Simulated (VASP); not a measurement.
These are exact exchange on PBE orbitals, VASP's PBE PAW potentials (set 64) (plane waves; VASP 6.6.1) values and carry that method's errors.

A VASP calculation is set up with these files.

File POSCAR:
```
Si
5.5721280
  0.0000000000   0.5000000000   0.5000000000
  0.5000000000   0.0000000000   0.5000000000
  0.5000000000   0.5000000000   0.0000000000
Si
2
Direct
  0.0000000000   0.0000000000   0.0000000000
  0.2500000000   0.2500000000   0.2500000000
```

**KPOINTS**
```
Automatic
0
gamma
  4 4 4
```

**INCAR**
```
SYSTEM = Si
PREC = Normal
ENCUT = 350
EDIFF = 1E-8
NELM = 1
ALGO = Eigenval
LREAL = .FALSE.
LASPH = .TRUE.
ISMEAR = 0
SIGMA = 0.01
GGA = PE
LWAVE = .FALSE.
LCHARG = .FALSE.
AEXX = 1.0
ALDAC = 0.0
AGGAC = 0.0
LHFCALC = .TRUE.
PRECFOCK = Normal
ISYM = 3
```

POTCAR, in this order: Si_GW (PBE.64 set). Program: vasp_std. Read from the step before: WAVECAR.

Output of the run:

File OSZICAR:
```
       N       E                     dE             d eps       ncg     rms          rms(c)
EIG:   1    -0.185161680077E+02   -0.18516E+02    0.00000E+00     0   0.000E+00
   1 F= -.18516168E+02 E0= -.18516168E+02  d E =-.805395E-38
```

OUTCAR:
```
------------------------ aborting loop because EDIFF is reached ----------------------------------------
  volume of cell :       43.25
      direct lattice vectors                 reciprocal lattice vectors
     0.000000000  2.786064000  2.786064000    -0.179464650  0.179464650  0.179464650
     2.786064000  0.000000000  2.786064000     0.179464650 -0.179464650  0.179464650
     2.786064000  2.786064000  0.000000000     0.179464650  0.179464650 -0.179464650
 POSITION                                       TOTAL-FORCE (eV/Angst)
 -----------------------------------------------------------------------------------
      0.00000      0.00000      0.00000        -0.000000     -0.000000     -0.000000
      1.39303      1.39303      1.39303         0.000000      0.000000      0.000000
 -----------------------------------------------------------------------------------
    total drift:                                0.000001      0.000000      0.000001
  FREE ENERGIE OF THE ION-ELECTRON SYSTEM (eV)
  ---------------------------------------------------
  free  energy   TOTEN  =       -18.5161680077 eV

  energy  without entropy=      -18.5161680077  energy(sigma->0) =      -18.51616801

  exchange ACFDT corr.  =         0.00000000  see jH, gK, PRB 81, 115126
```
(Selected blocks of OUTCAR.)

The energy is the Hartree–Fock energy expression evaluated on PBE orbitals, and holds no correlation energy.

The compound is Si in the diamond structure. This cell is one point of a volume scan, at 1.08 of the reference volume. The k-mesh is coarse (spacing up to 0.49 per Å, 2π included), so the numbers may not be converged in it.
